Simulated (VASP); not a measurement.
Data:

```
ScN
1.0
    0.00000     2.23626     2.23626
    2.23626     0.00000     2.23626
    2.23626     2.23626     0.00000
Sc N
1 1
Direct
  0.00000   0.00000   0.00000
  0.50000   0.50000   0.50000
```

These are PBEsol GGA, VASP's PBE PAW potentials (set 64) (plane waves; VASP) values and carry that method's errors. Run with 520 eV cut-off, Gaussian smearing of 0.050 eV, potentials Sc_sv N.

Problem. Give the energies of bands 6 to 11 at the high-symmetry points, in eV from the Fermi level.

Solution. 
```json
[
 {"band": "6", "Γ": "0.08", "X": "-3.00", "U": "-3.03", "L": "-5.10", "W": "-2.68"},
 {"band": "7", "Γ": "0.08", "X": "-0.87", "U": "-2.90", "L": "-2.70", "W": "-2.68"},
 {"band": "8", "Γ": "0.08", "X": "-0.87", "U": "-1.83", "L": "-2.70", "W": "-2.66"},
 {"band": "9", "Γ": "2.47", "X": "-0.11", "U": "2.28", "L": "4.89", "W": "3.71"},
 {"band": "10", "Γ": "2.47", "X": "4.93", "U": "5.24", "L": "4.89", "W": "3.71"},
 {"band": "11", "Γ": "2.47", "X": "5.69", "U": "5.33", "L": "5.15", "W": "5.70"}
]
```

It has no gap at this level: it comes out as a metal or semimetal.

The compound is ScN in the rock salt structure. It was relaxed first.
